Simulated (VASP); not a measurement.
Input:

```yaml
crystal:
  lattice:
    - [3.81356, 0.00000, 0.00000]
    - [0.00000, 3.81356, 0.00000]
    - [0.00000, 0.00000, 3.81356]
  atoms:
    - { symbol: Gd, position: [0.00000, 0.00000, 0.00000] }
    - { symbol: Tl, position: [0.50000, 0.50000, 0.50000] }
```

Computed with PBEsol GGA, VASP's PBE PAW potentials (set 64) (plane waves; VASP 6.6.1). Run with 300 eV cut-off, 9×9×9 Γ-centred mesh, Fermi-Dirac smearing of 0.14 eV, potentials Gd Tl_d.

At this cut-off the stress carries a Pulay error, which pulls relaxed volumes low. The run starts with 7 μB on Gd and none on Tl. With one Gd per cell the order is ferromagnetic by construction; antiferromagnetic order, which needs a larger cell, was not tried. Unless said otherwise, spin-orbit coupling is left out, though it shifts the bands of the heavy elements here.

Problem. What does the run give for the cell moment, energy per atom (σ→0), pressure, band gap (on the k-mesh) with the smallest direct gap where there is one?

Solution. 
```
Property                                                    Result
------------------------  ----------------------------------------
band gap (on the k-mesh)  none (metal, semimetal or under 0.01 eV)
cell moment                                                7.19 μB
energy per atom (σ→0)                               -7.757 eV/atom
pressure                                                 -1.61 GPa
```

Problem. Give the moment on each site (PAW-sphere projection).

Solution. 
```tsv
site	moment (μB)
Gd1	6.80
Tl2	-0.02
```

The absolute energy has meaning only against runs of the same code, potentials and settings.

The structure comes from a computed database's GdTl entry (Pm-3m); how it stands against other phases isn't given here. The cell was not relaxed at this level.
